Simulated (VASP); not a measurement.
Level of theory: PBE GGA with D3 dispersion (Becke-Johnson damping), VASP's PBE PAW potentials (set 64) (plane waves; VASP 6.6.1).

Input for VASP

KPOINTS:
```
Automatic mesh
0
G
 9 9 6
0 0 0
```

**INCAR**
```
ALGO=Normal
EDIFF=1E-7
EDIFFG=-0.01
ENCUT=520
GGA=PE
IBRION=2
ISIF=4
ISMEAR=1
ISPIN=2
IVDW=12
LASPH=T
LCHARG=F
LMAXMIX=4
LORBIT=10
LREAL=F
LWAVE=F
MAGMOM=2*2.9 2*-0.1
NELM=100
NSW=30
PREC=Accurate
SIGMA=0.1
SYSTEM=MnSb
```

**POSCAR**
```
MnSb
1.0
  2.0029146436  -3.4691500009   0.0000000000
  2.0029146436   3.4691500009   0.0000000000
  0.0000000000   0.0000000000   5.4738386819
Mn Sb
2 2
Cartesian
  0.0000000000   0.0000000000   2.7369193410
  0.0000000000   0.0000000000   0.0000000000
  2.0029146436   1.1563856464   1.3684596705
  2.0029146436  -1.1563856464   4.1053790114
```

POTCAR, in this order: Mn_pv Sb (PBE.64 set). Program: vasp_std.

Unless said otherwise, spin-orbit coupling is left out, though it shifts the bands of the heavy elements here.

**Question.** What does the run give for the energy per atom (σ→0), cell moment, dispersion energy, band gap (on the k-mesh)?

**Answer.** 
```
Item                                                        Result
------------------------  ----------------------------------------
energy per atom (σ→0)                               -7.016 eV/atom
cell moment                                                6.00 μB
dispersion energy                                        -1.762 eV
band gap (on the k-mesh)  none (metal, semimetal or under 0.01 eV)
```

OSZICAR:
```
...
DAV:   3    -0.263016549977E+02    0.12950E-03   -0.84607E-04  5215   0.324E-01    0.112E-01
DAV:   4    -0.263015487952E+02    0.10620E-03   -0.27897E-04  5356   0.160E-01    0.289E-02
DAV:   5    -0.263015504037E+02   -0.16085E-05   -0.15490E-05  4947   0.281E-02    0.119E-02
DAV:   6    -0.263015477246E+02    0.26791E-05   -0.17081E-06  5367   0.112E-02    0.514E-03
DAV:   7    -0.263015469361E+02    0.78850E-06   -0.32925E-07  4145   0.541E-03    0.231E-03
DAV:   8    -0.263015468116E+02    0.12447E-06   -0.34275E-08  2414   0.187E-03    0.787E-04
DAV:   9    -0.263015468395E+02   -0.27874E-07   -0.10257E-08  2409   0.908E-04
   3 F= -.28063764E+02 E0= -.28063140E+02  d E =-.193530E-03  mag=     6.0039
```

The compound is MnSb in the NiAs type structure. This run relaxes it. Symmetry was kept, so distortions that lower it aren't found.
